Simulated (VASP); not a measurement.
These are PBE GGA, VASP's PBE PAW potentials (set 64) (plane waves; VASP) values and carry that method's errors.

A VASP calculation is set up with these files.

**KPOINTS**
```
k-points along high-symmetry lines
10
Line-mode
Reciprocal
  0.000000   0.000000   0.000000 ! GAMMA
  0.500000   0.000000   0.000000 ! M

  0.500000   0.000000   0.000000 ! M
  0.333333   0.333333   0.000000 ! K

  0.333333   0.333333   0.000000 ! K
  0.000000   0.000000   0.000000 ! GAMMA

  0.000000   0.000000   0.000000 ! GAMMA
  0.000000   0.000000   0.500000 ! A

  0.000000   0.000000   0.500000 ! A
  0.500000   0.000000   0.500000 ! L

  0.500000   0.000000   0.500000 ! L
  0.333333   0.333333   0.500000 ! H

  0.333333   0.333333   0.500000 ! H
  0.000000   0.000000   0.500000 ! A

  0.500000   0.000000   0.500000 ! L
  0.500000   0.000000   0.000000 ! M

  0.333333   0.333333   0.500000 ! H
  0.333333   0.333333   0.000000 ! K
```

INCAR:
```
# general
SYSTEM   =  BaGaSnH
PREC     =  Accurate
ENCUT    =  400
LREAL    =  F   # projection in real space or not
LASPH    =  T
ICHARG   =  11

# electronic loop
EDIFF    =  1E-6   # SCF stop (eV)
NELM     =  100
ALGO     =  Normal   # blocked Davidson
LMAXMIX  =  4   # l cut-off of mixed one-centre charges

# smearing
ISMEAR   =  0
SIGMA    =  0.05

# functional
GGA      =  PE   # PBE

# output
LWAVE    =  F
LCHARG   =  F
```

POSCAR:
```
BaGaSnH
1
    4.6049915850     0.0000000000    -0.0000000000
   -2.3024957925     3.9880401608     0.0000000000
    0.0000000000     0.0000000000     5.3814561784
Ba Ga Sn H
1 1 1 1
Direct
  0.3333330000   0.6666670000   0.0001012903
  1.0000000000   0.0000000000   0.4132489600
  0.6666670000   0.3333330000   0.5418458757
  1.0000000000   1.0000000000   0.0885038740
```

POTCAR, in this order: Ba_sv Ga_d Sn_d H (PBE.64 set). Program: vasp_std. Read from the step before: CHGCAR.

The resulting files:

OSZICAR:
```
       N       E                     dE             d eps       ncg     rms          rms(c)
DAV:   1     0.300885393719E+03    0.30089E+03   -0.16505E+04  4140   0.190E+03
DAV:   2     0.204597931684E+02   -0.28043E+03   -0.27635E+03  4632   0.456E+02
DAV:   3    -0.117188528193E+02   -0.32179E+02   -0.31809E+02  5357   0.147E+02
DAV:   4    -0.131901498953E+02   -0.14713E+01   -0.14671E+01  6605   0.291E+01
DAV:   5    -0.132214902527E+02   -0.31340E-01   -0.31331E-01  5648   0.323E+00
DAV:   6    -0.132223993838E+02   -0.90913E-03   -0.90909E-03  6201   0.531E-01
DAV:   7    -0.132224297926E+02   -0.30409E-04   -0.30409E-04  5884   0.849E-02
DAV:   8    -0.132224306989E+02   -0.90624E-06   -0.90577E-06  5867   0.140E-02
   1 F= -.13222431E+02 E0= -.13221212E+02  d E =-.243787E-02
```

**OUTCAR**
```
 val. band max:        4.1179776380   @ k =   0.0000   0.0000   0.5000

 cond. band min:       4.1526123942   @ k =   0.0000   0.0000   0.5000



 k-point     1 :       0.0000    0.0000    0.0000
  band No.  band energies     occupation
      1     -23.8688      2.00000
      2     -16.7166      2.00000
      3     -16.7166      2.00000
      4     -16.6488      2.00000
      5     -16.6488      2.00000
      6     -16.6363      2.00000
      7     -10.7552      2.00000
      8     -10.7067      2.00000
      9     -10.7067      2.00000
     10     -10.6746      2.00000
     11     -10.6746      2.00000
     12      -9.2083      2.00000
     13      -8.9415      2.00000
     14      -8.9415      2.00000
     15      -5.0952      2.00000
     16      -0.4851      2.00000
     17       2.7674      2.00000
     18       3.5597      2.00000
     19       3.5598      2.00000
     20       4.6185      0.00000
     21       7.1969      0.00000
     22       7.1973      0.00000
     23       7.3957      0.00000

 k-point     2 :       0.0556    0.0000    0.0000
  band No.  band energies     occupation
      1     -23.8681      2.00000
      2     -16.7167      2.00000
      3     -16.7164      2.00000
      4     -16.6489      2.00000
      5     -16.6488      2.00000
      6     -16.6361      2.00000
      7     -10.7549      2.00000
      8     -10.7070      2.00000
      9     -10.7063      2.00000
     10     -10.6748      2.00000
     11     -10.6746      2.00000
     12      -9.2056      2.00000
     13      -8.9558      2.00000
     14      -8.9440      2.00000
     15      -5.0607      2.00000
     16      -0.5067      2.00000
     17       2.6930      2.00000
     18       3.4153      2.00000
     19       3.5379      2.00000
     20       4.8663      0.00000
     21       6.8259      0.00000
     22       7.1244      0.00000
     23       7.3656      0.00000

 k-point     3 :       0.1111    0.0000    0.0000
  band No.  band energies     occupation
...
```

The density is held fixed in this step, so its total energy and stress have no physical meaning. Unless said otherwise, spin-orbit coupling is left out, though it shifts the bands of the heavy elements here.

The structure comes from a computed database's BaGaSnH entry (P3m1); how it stands against other phases isn't given here. It was relaxed first.
